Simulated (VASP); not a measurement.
Here is the system:

```
CELL_PARAMETERS angstrom
      0.00000     2.96560     2.96560
      2.96560     0.00000     2.96560
      2.96560     2.96560     0.00000
ATOMIC_POSITIONS crystal
  Ba 0.00000 0.00000 0.00000
  F  0.25000 0.25000 0.25000
  F  0.75000 0.75000 0.75000
```

Calculation: PBEsol GGA, VASP's PBE PAW potentials (set 64) (plane waves; VASP). Settings: 620 eV cut-off, 7×7×7 Γ-centred mesh, Gaussian smearing of 0.050 eV, potentials Ba_sv F.

Energy and stress use the plane-wave basis of the starting cell.

The ions, cell shape and volume at an external pressure of 20.0 GPa are relaxed. Predict the relaxed structure.

```
CELL_PARAMETERS angstrom
      0.00000     2.88996     2.88996
      2.88996     0.00000     2.88996
      2.88996     2.88996     0.00000
ATOMIC_POSITIONS crystal
  Ba 0.00000 0.00000 0.00000
  F  0.25000 0.25000 0.25000
  F  0.75000 0.75000 0.75000
```
Space group Fm-3m (225), at a tolerance of 0.03 Å.

How do energy and volume change from the first to the last step?

The energy (σ→0) changes by +118.1 meV/atom and the volume by -7.5 %, in 3 ionic steps.

```csv
step,E(σ→0) (eV),max force (eV/Å),pressure (GPa),volume (Å³)
1,-17.4457,0.000,10.05,52.16
2,-16.4524,0.000,34.42,44.43
3,-17.0914,0.000,19.83,48.27
```

The compound is BaF2 in the fluorite structure. This run relaxes it under an external pressure of 20 GPa, where fluorite is no longer the stable phase: under compression BaF2 turns to the denser cotunnite type and then to the Ni2In type. Symmetry was kept, so distortions that lower it aren't found.
